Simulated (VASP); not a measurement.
# Cu2AgGeSe4 (I-42m) in VASP: further runs

The runs below take Cu2AgGeSe4 through single point, with r2SCAN.

Program: VASP 6.6.1. These are calculated values, not measurements. Logs are shortened: lines on timing, memory, paths and dates and some standing lists are left out, and cuts for length are marked.

**1. The crystal as given**

Symmetry: I-42m, No. 121, tetragonal system. Conventional cell: a = 5.681 Å, b = 5.681 Å, c = 10.924 Å, α = 90.00°, β = 90.00°, γ = 90.00°. Ge (site symmetry -42m) has 4 Se at 2.35 Å as nearest neighbours. Around Cu (site symmetry -4) lie 4 Se at 2.38 Å. Se (site symmetry m) is surrounded by 1 Ge at 2.35 Å and 2 Cu at 2.38 Å and 1 Ag at 2.62 Å. Around Ag (site symmetry -42m) lie 4 Se at 2.62 Å.

The cell was built by a generator and needn't be a form met in nature.

**2. Single point, r2SCAN**

POSCAR

```
Cu2AgGeSe4
1.0
    0.0000000000      5.6808900000      0.0000000000
    5.6808900000      0.0000000000      0.0000000000
    2.8404450000      2.8404450000     -5.4619340000
Ge Cu Se Ag
1 2 4 1
Direct
    0.5000000000      0.5000000000      0.0000000000
    0.2500000000      0.7500000000      0.5000000000
    0.7500000000      0.2500000000      0.5000000000
    0.4042000000      0.4042000000      0.7326000000
    0.5958000000      0.1368000000      0.2674000000
    0.8632000000      0.8632000000      0.7326000000
    0.1368000000      0.5958000000      0.2674000000
    0.0000000000      0.0000000000      0.0000000000
```

INCAR.step1

```
PREC     = Accurate       # precision mode
ENCUT    = 520            # plane-wave cutoff, eV
ISMEAR   = 1              # smearing method
SIGMA    = 0.0167         # smearing width, eV
LREAL    = F              # projectors in reciprocal space
LASPH    = T              # aspherical terms in the spheres
NELM     = 60             # most SCF steps
NBANDS   = 46             # bands
GGA      = PE             # functional
ALGO     = Normal         # electronic algorithm
EDIFF    = 1E-4           # SCF threshold, eV
LWAVE    = T              # write WAVECAR
LCHARG   = F              # write CHGCAR
```

INCAR.step2

```
PREC     = Accurate       # precision mode
ENCUT    = 520            # plane-wave cutoff, eV
EDIFF    = 1E-6           # SCF threshold, eV
ISMEAR   = 1              # smearing method
SIGMA    = 0.0167         # smearing width, eV
LREAL    = F              # projectors in reciprocal space
LASPH    = T              # aspherical terms in the spheres
NELM     = 60             # most SCF steps
ALGO     = Normal         # electronic algorithm
ISIF     = 2              # what is computed and relaxed
LWAVE    = F              # write WAVECAR
LCHARG   = T              # write CHGCAR
METAGGA  = R2SCAN         # meta-GGA
LMIXTAU  = T            
LELF     = T              # ELF
LVHAR    = T            
NBANDS   = 46             # bands
ISTART   = 1
```

KPOINTS

```
regular mesh
0
Gamma
  4 4 4
```

Potentials or basis: VASP PAW PBE potentials, release 64 (Ge_d, Cu, Se, Ag).

Command:

```sh
$ cat potpaw_PBE.64/Ge_d/POTCAR potpaw_PBE.64/Cu/POTCAR potpaw_PBE.64/Se/POTCAR potpaw_PBE.64/Ag/POTCAR > POTCAR
$ cp INCAR.step1 INCAR
$ mpirun -np 1 vasp_std > vasp.out
$ cp INCAR.step2 INCAR
$ mpirun -np 1 vasp_std > vasp.out
```

OUTCAR:

```text
PREC = Accurate
   ENCUT = 520
   EDIFF = 1E-6
   ISMEAR = 1
   LREAL = F
   LASPH = T
   NELM = 60
   ISIF = 2
   METAGGA = R2SCAN
   ISTART = 1

 ion  position               nearest neighbor table
   1  0.500  0.500  0.000-   6 2.35   5 2.35   4 2.35   7 2.35
   2  0.250  0.750  0.500-   4 2.38   7 2.38   6 2.38   5 2.38
   3  0.750  0.250  0.500-   4 2.38   5 2.38   6 2.38   7 2.38
   4  0.404  0.404  0.733-   1 2.35   2 2.38   3 2.38   8 2.62
   5  0.596  0.137  0.267-   1 2.35   3 2.38   2 2.38   8 2.62
   6  0.863  0.863  0.733-   1 2.35   2 2.38   3 2.38   8 2.62
   7  0.137  0.596  0.267-   1 2.35   2 2.38   3 2.38   8 2.62
   8  0.000  0.000  0.000-   4 2.62   5 2.62   6 2.62   7 2.62

  LATTYP: Found a body centered tetragonal cell.
 ALAT       =     5.6808900000
 C/A-ratio  =     1.9229148954

  Lattice vectors:

 A1 = (  -2.8404450000,   2.8404450000,   5.4619340000)
 A2 = (   2.8404450000,  -2.8404450000,   5.4619340000)
 A3 = (   2.8404450000,   2.8404450000,  -5.4619340000)

Analysis of symmetry for initial positions (statically):
=====================================================================
 Subroutine PRICEL returns:
 Original cell was already a primitive cell.

 Routine SETGRP: Setting up the symmetry group for a
 body centered tetragonal supercell.

 Subroutine GETGRP returns: Found  8 space group operations
 (whereof  8 operations were pure point group operations)
 out of a pool of 16 trial point group operations.

The static configuration has the point symmetry D_2d.

Analysis of symmetry for dynamics (positions and initial velocities):
=====================================================================
 Subroutine PRICEL returns:
 Original cell was already a primitive cell.

 Routine SETGRP: Setting up the symmetry group for a
 body centered tetragonal supercell.

 Subroutine GETGRP returns: Found  8 space group operations
 (whereof  8 operations were pure point group operations)
 out of a pool of 16 trial point group operations.

The dynamic configuration has the point symmetry D_2d.

 Subroutine INISYM returns: Found  8 space group operations
 (whereof  8 operations are pure point group operations),
 and found     1 'primitive' translations

----------------------------------------------------------------------------------------

                                     Primitive cell

  volume of cell :     176.2703

  direct lattice vectors                    reciprocal lattice vectors
     0.000000000  5.680890000  0.000000000     0.000000000  0.176028756  0.091542666
     5.680890000  0.000000000  0.000000000     0.176028756  0.000000000  0.091542666
     2.840445000  2.840445000 -5.461934000     0.000000000  0.000000000 -0.183085332

  length of vectors
     5.680890000  5.680890000  6.780042671     0.198409129  0.198409129  0.183085332

  position of ions in fractional coordinates (direct lattice)
     0.500000000  0.500000000  0.000000000
     0.250000000  0.750000000  0.500000000
     0.750000000  0.250000000  0.500000000
     0.404200000  0.404200000  0.732600000
     0.595800000  0.136800000  0.267400000
     0.863200000  0.863200000  0.732600000
     0.136800000  0.595800000  0.267400000
     0.000000000  0.000000000  0.000000000

  ion indices of the primitive-cell ions
   primitive index   ion index
                 1           1
                 2           2
                 3           3
                 4           4
                 5           5
                 6           6
                 7           7
                 8           8

----------------------------------------------------------------------------------------

 KPOINTS: regular mesh

Automatic generation of k-mesh.
 Grid dimensions read from file:
 generate k-points for:    4    4    4

 Generating k-lattice:

  Cartesian coordinates                     Fractional coordinates (reciprocal lattice)
     0.000000000  0.044007189  0.022885667     0.250000000  0.000000000 -0.000000000
     0.044007189  0.000000000  0.022885667     0.000000000  0.250000000 -0.000000000
     0.000000000  0.000000000 -0.045771333     0.000000000  0.000000000  0.250000000

  Length of vectors
     0.049602282  0.049602282  0.045771333

  Shift w.r.t. Gamma in fractional coordinates (k-lattice)
     0.000000000  0.000000000  0.000000000

 Subroutine IBZKPT returns following result:
 ===========================================

 Found     13 irreducible k-points:

 Following reciprocal coordinates:
            Coordinates               Weight
  0.000000  0.000000  0.000000      1.000000
  0.250000  0.000000  0.000000      8.000000
  0.500000  0.000000  0.000000      4.000000
  0.250000  0.250000  0.000000      8.000000
  0.500000  0.250000  0.000000     16.000000
 -0.250000  0.250000  0.000000      4.000000
  0.500000  0.500000  0.000000      2.000000
  0.000000  0.000000  0.250000      2.000000
  0.500000  0.000000  0.250000      4.000000
 -0.250000  0.000000  0.250000      8.000000
  0.500000  0.500000  0.250000      2.000000
 -0.250000 -0.250000  0.250000      4.000000
  0.000000  0.000000  0.500000      1.000000
   k-points           NKPTS =     13   k-points in BZ     NKDIM =     13   number of bands    NBANDS=     46
   number of dos      NEDOS =    301   number of ions     NIONS =      8
   total plane-waves  NPLWV =  88200
   dimension x,y,z NGX =    42 NGY =   42 NGZ =   50
   dimension x,y,z NGXF=    84 NGYF=   84 NGZF=  100
   ions per type =               1   2   4   1
   NGX,Y,Z   is equivalent  to a cutoff of  12.29, 12.29, 12.26 a.u.
   NGXF,Y,Z  is equivalent  to a cutoff of  24.58, 24.58, 24.52 a.u.
 SYSTEM =  unknown system
   PREC   = accura    normal or accurate (medium, high low for compatibility)
   ISTART =      1    job   : 0-new  1-cont  2-samecut
   ICHARG =      0    charge: 1-file 2-atom 10-const
   ISPIN  =      1    spin polarized calculation?
   LNONCOLLINEAR =      F non collinear calculations
   LSORBIT =      F    spin-orbit coupling
   LASPH  =      T    aspherical Exc in radial PAW
   ENCUT  =  520.0 eV  38.22 Ry    6.18 a.u.  10.56 10.56 12.61*2*pi/ulx,y,z
   NELM   =     60;   NELMIN=  2; NELMDL=  0     # of ELM steps
   EDIFF  = 0.1E-05   stopping-criterion for ELM
   LREAL  =      F    real-space projection
   EDIFFG = 0.1E-04   stopping-criterion for IOM
   NSW    =      0    number of steps for IOM
   IBRION =     -1    ionic relax: 0-MD 1-quasi-New 2-CG
   NFREE  =      0    steps in history (QN), initial steepest desc. (CG)
   ISIF   =      2    stress and relaxation
   ISYM   =      2    0-nonsym 1-usesym 2-fastsym
   POTIM  = 0.5000    time-step for ionic-motion
   TEBEG  =    0.0;   TEEND  =   0.0 temperature during run
   PSTRESS=    0.0 pullay stress
   NELECT =      71.0000    total number of electrons
   NUPDOWN=      -1.0000    fix difference up-down
   EMIN   =  10.00;   EMAX   =-10.00  energy-range for DOS
   EFERMI =   0.00;   METHOD = LEGACY
   ISMEAR =     1;   SIGMA  =   0.02  broadening in eV -4-tet -1-fermi 0-gaus
   EFERMI_NEDOS =   21; number of points for ismear=-14 and -15
   IALGO  =     38    algorithm
   IMIX   =      4    mixing-type and parameters
     AMIX     =   0.40;   BMIX     =  1.00
     AMIX_MAG =   1.60;   BMIX_MAG =  1.00
  volume/ion in A,a.u.               =      22.03       148.69
  Fermi-wavevector in a.u.,A,eV,Ry     =   1.209023  2.284722 19.888132  1.461736
  Thomas-Fermi vector in A             =   2.344613
   LORBIT       =      0    0 simple, 1 ext, 2 COOP (PROOUT), +10 PAW based schemes
   METAGGA = R2SCAN    functional components
   LHFCALC =     F    Hartree Fock is set to
   AEXX    =    0.0000 exact exchange contribution
   IVDW    =     0    specifies the selected vdW correction
   LEPSILON=     F    determine dielectric tensor
   LRPA    =     F    only Hartree local field effects (RPA)
 non-spin polarized calculation
 Methfessel and Paxton  Order N= 1 SIGMA  =   0.02
  energy-cutoff  :      520.00
  volume of cell :      176.27
 maximum number of plane-waves:      4813
   NGX = 21   NGY = 21   NGZ = 25

 number of electron      70.9999993 magnetization

 Free energy of the ion-electron system (eV)
  ---------------------------------------------------
  ext. energy  EPLUGINS =         0.00000000
  ---------------------------------------------------
  free energy    TOTEN  =      -116.27183094 eV

  energy without entropy =     -116.27091871  energy(sigma->0) =     -116.27152686

 E-fermi :   3.5888     XC(G=0): -10.2880

 val. band max:        3.5837244252   @ k =   0.2500   0.2500   0.0000
 cond. band min:       3.5910946322   @ k =   0.2500   0.2500   0.0000
 fundamental gap:      0.0073702069
 Fermi energy:         3.5888447888

 k-point     1 :       0.0000    0.0000    0.0000
  band No.  band energies     occupation
      1     -22.3331      2.00000
      2     -22.3331      2.00000
      3     -22.3311      2.00000
      4     -22.2926      2.00000
      5     -22.2824      2.00000
      6     -11.4505      2.00000
[... 38 lines left out ...]
     45       9.6582      0.00000
     46      11.1302      0.00000

 k-point     2 :       0.2500    0.0000    0.0000
  band No.  band energies     occupation
      1     -22.3331      2.00000
      2     -22.3331      2.00000
      3     -22.3311      2.00000
      4     -22.2925      2.00000
      5     -22.2824      2.00000
      6     -11.2952      2.00000
[... 38 lines left out ...]
     45      10.1133      0.00000
     46      10.6138      0.00000

 k-point     3 :       0.5000    0.0000    0.0000
  band No.  band energies     occupation
      1     -22.3331      2.00000
      2     -22.3331      2.00000
      3     -22.3311      2.00000
      4     -22.2925      2.00000
      5     -22.2823      2.00000
      6     -11.0749      2.00000
[... 479 lines left out ...]
     45      10.3509      0.00000
     46      10.8251      0.00000

 k-point    13 :       0.0000    0.0000    0.5000
  band No.  band energies     occupation
      1     -22.3331      2.00000
      2     -22.3330      2.00000
      3     -22.3311      2.00000
      4     -22.2926      2.00000
      5     -22.2823      2.00000
      6     -11.0157      2.00000
[... 38 lines left out ...]
     45      10.8641      0.00000
     46      10.8641      0.00000

------------------------ aborting loop because EDIFF is reached ----------------------------------------

  FORCE on cell =-STRESS in cart. coord.  units (eV):
  Direction    XX          YY          ZZ          XY          YZ          ZX
  --------------------------------------------------------------------------------------
  -------------------------------------------------------------------------------------
  Total        2.3595922      2.3595922      1.1743754      0.0000000      0.0000000      0.0000000
  in kB       21.4470881     21.4470881     10.6742731      0.0000000      0.0000000      0.0000000
  external PRESSURE =      17.8561497 kB  Pullay stress =       0.0000000 kB

 VOLUME and BASIS-vectors are now :
 -----------------------------------------------------------------------------
  energy-cutoff  :      520.00
  volume of cell :      176.27
      direct lattice vectors                 reciprocal lattice vectors
     0.000000000  5.680890000  0.000000000     0.000000000  0.176028756  0.091542666
     5.680890000  0.000000000  0.000000000     0.176028756  0.000000000  0.091542666
     2.840445000  2.840445000 -5.461934000     0.000000000  0.000000000 -0.183085332

 POSITION                                       TOTAL-FORCE (eV/Angst)
 -----------------------------------------------------------------------------------
      2.84044      2.84044      0.00000         0.000000      0.000000      0.000000
      5.68089      2.84044     -2.73097         0.000000      0.000000      0.000000
      2.84044      5.68089     -2.73097         0.000000     -0.000000      0.000000
      4.37713      4.37713     -4.00141        -0.328646     -0.328646      0.083388
      1.53668      4.14421     -1.46052        -0.328646      0.328646     -0.083388
      6.98465      6.98465     -4.00141         0.328646      0.328646      0.083388
      4.14421      1.53668     -1.46052         0.328646     -0.328646     -0.083388
      0.00000      0.00000      0.00000         0.000000      0.000000      0.000000
 -----------------------------------------------------------------------------------
    total drift:                                0.000155      0.000155      0.000059

  FREE ENERGIE OF THE ION-ELECTRON SYSTEM (eV)
  ---------------------------------------------------
  free  energy   TOTEN  =      -116.2718309363 eV

  energy  without entropy=     -116.2709187110  energy(sigma->0) =     -116.27152686
```

Run time: 4.7 min. Hardware: 1 thread of Intel Xeon Platinum 8488C (Sapphire Rapids), shared host; peak memory 0.38 GiB.

What came out:

```yaml
Free_energy: -116.2718 eV
Pressure: 1.8 GPa
Largest_force: 0.472 eV/Å
Band_gap_on_the_k_mesh: none (metal or under the smearing width)
```

Forces in eV/Å, atoms in the order of the input:
```
Ge   0.000  0.000  0.000
Cu   0.000  0.000  0.000
Cu   0.000  0.000  0.000
Se  -0.329 -0.329  0.083
Se  -0.329  0.329 -0.083
Se   0.329  0.329  0.083
Se   0.329 -0.329 -0.083
Ag   0.000  0.000  0.000
```

Stress tensor (GPa, compression positive):
```
2.14 0.00 0.00
0.00 2.14 0.00
0.00 0.00 1.07
```

Caveat: the PAW data sets were made with another functional, which shifts forces and pressure a little; the run has no spin polarisation. With open d or f shells a metallic result of r2SCAN can be an artefact of self-interaction; +U or a hybrid may open a gap.

[end of part 1 of 2]
